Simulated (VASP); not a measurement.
A periodic (001) film of ZnS (zinc blende) under uniaxial in-plane strain, normal axis and ions relaxed with LDA. Gaps from LDA in VASP (PAW), over mesh and path in the film cell's folded zone.

```
strain (%)  gap (eV)
----------  --------
-1             2.119
+1             2.101
```

**Question.** Take the line through the two rows and predict the gap at -2 %.

**Answer.** The slope is -0.009 eV per cent, which gives 2.110 + (-0.009)(-2) = 2.13 eV. The run gave 2.09 eV, -0.04 eV from the line.

The compound is ZnS in the zinc blende structure.
